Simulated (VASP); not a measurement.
AlSb (zinc blende): the mBJ gap over mesh and path against the volume, with the cell scaled uniformly; PBEsol's own equilibrium is at 29.338 Å³/atom. VASP (PAW), 400 eV cut-off, 8×8×8 Γ-centred mesh, Gaussian smearing of 0.050 eV, potentials Al Sb. mBJ is a potential without an energy functional, so only the levels count.  Fit the value as a straight line in ln V.

```
V (Å³/atom)  mBJ gap over mesh and path (eV)
-----------  -------------------------------
25.817                                 1.544
26.698                                 1.608
27.578                                 1.665
28.458                                 1.715
29.338                                 1.758
30.218                                 1.761
```

**Question.** Fit the rows as the text says and predict the value at 31.098.

**Answer.** The slope against ln V is 1.45 eV. It is no deformation potential of a single pair of band edges, since the last row already falls off the trend of the others. The line misses the rows by up to 0.026 and gives 1.828 at 31.098. The run gave 1.684, -0.144 from the line, so the form doesn't hold that far: the gap stops rising near 30.218 and then falls, as expected when another conduction-band valley becomes the lowest. A straight line holds only while the band edges stay at the same k-points.

Left out are failed runs and those whose mesh is unfit for this quantity.

The compound is AlSb in the zinc blende structure.
